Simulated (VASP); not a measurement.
Calculation: PBE GGA with D3 dispersion (zero damping), VASP's PBE PAW potentials (set 64) (plane waves; VASP).

A VASP calculation is set up with these files.

File KPOINTS:
```
Automatic
0
G
  7 7 7
0 0 0
```

### INCAR
```
! general
SYSTEM   =  SrVO3
PREC     =  Accurate
ENCUT    =  520
LREAL    =  .FALSE.
LASPH    =  .TRUE.

! electronic loop
EDIFF    =  1E-6
NELM     =  100
ALGO     =  Normal
LMAXMIX  =  4

! smearing
ISMEAR   =  1
SIGMA    =  0.1

! functional
GGA      =  PE
IVDW     =  11

! ions
IBRION   =  2
NSW      =  60
ISIF     =  3
EDIFFG   =  -0.02

! output
LWAVE    =  .FALSE.
LCHARG   =  .FALSE.
```

**POSCAR**
```
SrVO3
1
    3.8400000000     0.0000000000     0.0000000000
    0.0000000000     3.8400000000     0.0000000000
    0.0000000000     0.0000000000     3.8400000000
Sr V O
1 1 3
Direct
  0.0000000000   0.0000000000   0.0000000000
  0.5000000000   0.5000000000   0.5000000000
  0.5000000000   0.0000000000   0.5000000000
  0.0000000000   0.5000000000   0.5000000000
  0.5000000000   0.5000000000   0.0000000000
```

POTCAR, in this order: Sr_sv V_sv O (PBE.64 set). Program: vasp_std.

What VASP printed:

OSZICAR:
```
       N       E                     dE             d eps       ncg     rms          rms(c)
DAV:   1     0.459896487019E+03    0.45990E+03   -0.24289E+04   960   0.179E+03
DAV:   2    -0.198326248674E+02   -0.47973E+03   -0.47596E+03  1216   0.489E+02
DAV:   3    -0.489158562686E+02   -0.29083E+02   -0.28148E+02  1008   0.129E+02
DAV:   4    -0.497660607244E+02   -0.85020E+00   -0.84994E+00  1632   0.201E+01
DAV:   5    -0.497748931045E+02   -0.88324E-02   -0.88339E-02  1168   0.171E+00    0.390E+01
DAV:   6    -0.409729035391E+02    0.88020E+01   -0.96624E+01  1304   0.747E+01    0.187E+01
DAV:   7    -0.399747135975E+02    0.99819E+00   -0.32322E+01  1144   0.508E+01    0.175E+01
DAV:   8    -0.392835066711E+02    0.69121E+00   -0.33191E+00  1120   0.166E+01    0.439E+00
DAV:   9    -0.393073959916E+02   -0.23889E-01   -0.40147E-01  1272   0.454E+00    0.193E+00
DAV:  10    -0.392912154914E+02    0.16181E-01   -0.29101E-01  1064   0.507E+00    0.832E-01
DAV:  11    -0.392851884822E+02    0.60270E-02   -0.54928E-02  1088   0.204E+00    0.301E-01
DAV:  12    -0.392847197111E+02    0.46877E-03   -0.35826E-03  1208   0.556E-01    0.800E-02
DAV:  13    -0.392847062459E+02    0.13465E-04   -0.28761E-04  1128   0.119E-01    0.175E-02
DAV:  14    -0.392847087161E+02   -0.24702E-05   -0.62383E-05  1144   0.531E-02    0.185E-02
DAV:  15    -0.392847074469E+02    0.12693E-05   -0.31218E-05  1136   0.487E-02    0.136E-02
DAV:  16    -0.392847066956E+02    0.75125E-06   -0.38599E-06   832   0.192E-02
   1 F= -.40202427E+02 E0= -.40201428E+02  d E =-.402024E+02
       N       E                     dE             d eps       ncg     rms          rms(c)
DAV:   1    -0.392980181007E+02   -0.13311E-01   -0.20959E-01   992   0.477E+00    0.103E+00
DAV:   2    -0.392915819754E+02    0.64361E-02   -0.36554E-02  1024   0.195E+00    0.327E-01
DAV:   3    -0.392903001002E+02    0.12819E-02   -0.13512E-02  1032   0.911E-01    0.258E-01
DAV:   4    -0.392897642850E+02    0.53582E-03   -0.24736E-03  1176   0.483E-01    0.850E-02
DAV:   5    -0.392897411068E+02    0.23178E-04   -0.22319E-04  1416   0.101E-01    0.753E-02
DAV:   6    -0.392897504269E+02   -0.93201E-05   -0.11378E-04  1136   0.630E-02    0.355E-02
DAV:   7    -0.392897422793E+02    0.81476E-05   -0.52715E-05  1384   0.424E-02    0.744E-03
DAV:   8    -0.392897418325E+02    0.44680E-06   -0.24168E-06   896   0.943E-03
   2 F= -.40202442E+02 E0= -.40201436E+02  d E =-.142058E-04
       N       E                     dE             d eps       ncg     rms          rms(c)
DAV:   1    -0.392894699225E+02    0.27236E-03   -0.50940E-02   992   0.235E+00    0.508E-01
DAV:   2    -0.392878749596E+02    0.15950E-02   -0.86566E-03  1024   0.944E-01    0.157E-01
DAV:   3    -0.392875871478E+02    0.28781E-03   -0.31645E-03  1032   0.441E-01    0.127E-01
DAV:   4    -0.392874561097E+02    0.13104E-03   -0.60494E-04  1200   0.239E-01    0.409E-02
DAV:   5    -0.392874530361E+02    0.30736E-05   -0.54646E-05  1408   0.496E-02    0.364E-02
DAV:   6    -0.392874579254E+02   -0.48894E-05   -0.26320E-05  1152   0.304E-02    0.173E-02
DAV:   7    -0.392874585979E+02   -0.67248E-06   -0.11922E-05  1256   0.203E-02    0.356E-03
DAV:   8    -0.392874590150E+02   -0.41706E-06   -0.42953E-07   504   0.486E-03
   3 F= -.40202632E+02 E0= -.40201629E+02  d E =-.204068E-03
```

OUTCAR:
```
------------------------ aborting loop because EDIFF is reached ----------------------------------------
 Edisp (eV)   -0.91517
  FORCE on cell =-STRESS in cart. coord.  units (eV):
  Direction    XX          YY          ZZ          XY          YZ          ZX
  --------------------------------------------------------------------------------------
  Total       0.00404     0.00404     0.00404     0.00000    -0.00000     0.00000
  in kB       0.11412     0.11412     0.11412     0.00000    -0.00000     0.00000
  external pressure =        0.11 kB  Pullay stress =        0.00 kB
  volume of cell :       56.76
      direct lattice vectors                 reciprocal lattice vectors
     3.843164305  0.000000000  0.000000000     0.260202250 -0.000000000  0.000000000
     0.000000000  3.843164305  0.000000000    -0.000000000  0.260202250  0.000000000
    -0.000000000 -0.000000000  3.843164305    -0.000000000 -0.000000000  0.260202250
 POSITION                                       TOTAL-FORCE (eV/Angst)
 -----------------------------------------------------------------------------------
      0.00000      0.00000      0.00000         0.000000      0.000000      0.000000
      1.92158      1.92158      1.92158        -0.000000     -0.000000      0.000000
      1.92158      0.00000      1.92158        -0.000000     -0.000000      0.000000
     -0.00000      1.92158      1.92158        -0.000000     -0.000000      0.000000
      1.92158      1.92158      0.00000         0.000000      0.000000      0.000000
 -----------------------------------------------------------------------------------
    total drift:                                0.000000      0.000000     -0.000000
  FREE ENERGIE OF THE ION-ELECTRON SYSTEM (eV)
  ---------------------------------------------------
  free  energy   TOTEN  =       -40.2026315005 eV

  energy  without entropy=      -40.1996235258  energy(sigma->0) =      -40.20162884

 reached required accuracy - stopping structural energy minimisation
```
(Selected blocks of OUTCAR.)

CONTCAR:
```
SrVO3
   1.00000000000000
     3.8431643050967104    0.0000000000000000    0.0000000000000000
     0.0000000000000000    3.8431643050967104    0.0000000000000000
    -0.0000000000000000   -0.0000000000000000    3.8431643050967104
  Sr              V               O
     1     1     3
Direct
     0.0000000000000000    0.0000000000000000    0.0000000000000000
     0.5000000000000000    0.5000000000000000    0.5000000000000000
     0.5000000000000000    0.0000000000000000    0.5000000000000000
     0.0000000000000000    0.5000000000000000    0.5000000000000000
     0.5000000000000000    0.5000000000000000    0.0000000000000000
```

### OUTCAR
```
 val. band max:        6.1675702551   @ k =   0.4286   0.1429   0.1429

 cond. band min:       6.5772880442   @ k =   0.2857   0.2857   0.0000


 Fermi energy:         6.1704222765

 k-point     1 :       0.0000    0.0000    0.0000
  band No.  band energies     occupation
      1     -59.5750      2.00000
      2     -33.4093      2.00000
      3     -33.4093      2.00000
      4     -33.4093      2.00000
      5     -28.2785      2.00000
      6     -13.4781      2.00000
      7     -12.2938      2.00000
      8     -12.2938      2.00000
      9     -10.2849      2.00000
     10     -10.2849      2.00000
     11     -10.2849      2.00000
     12       1.0958      2.00000
     13       1.0958      2.00000
     14       1.0958      2.00000
     15       3.0338      2.00000
     16       3.0338      2.00000
     17       3.0338      2.00000
     18       3.8676      2.00000
     19       3.8676      2.00000
     20       3.8676      2.00000
     21       5.3354      2.00000
     22       5.3354      2.00000
     23       5.3354      2.00000
     24       7.5650     -0.00000

 k-point     2 :       0.1429    0.0000    0.0000
  band No.  band energies     occupation
      1     -59.5748      2.00000
      2     -33.4161      2.00000
      3     -33.4090      2.00000
      4     -33.4090      2.00000
      5     -28.2725      2.00000
      6     -13.4839      2.00000
      7     -12.3236      2.00000
      8     -12.2850      2.00000
      9     -10.2734      2.00000
     10     -10.2734      2.00000
     11     -10.1451      2.00000
     12       0.8125      2.00000
     13       1.0843      2.00000
     14       1.0843      2.00000
     15       2.7220      2.00000
     16       2.7220      2.00000
     17       2.8476      2.00000
     18       3.2542      2.00000
     19       3.7145      2.00000
     20       3.7145      2.00000
     21       5.3581      2.00000
     22       5.8271      2.00001
     23       5.8271      2.00001
     24       7.5694     -0.00000
...
```

The compound is SrVO3 in the cubic perovskite structure. This run relaxes it. Symmetry was kept, so distortions that lower it aren't found. The start is an ideal cubic cell with a = 3.84 Å. The run is not spin-polarised, so no magnetic state was tried. The electron count is odd and the run is not spin-polarised, which forces a metal.
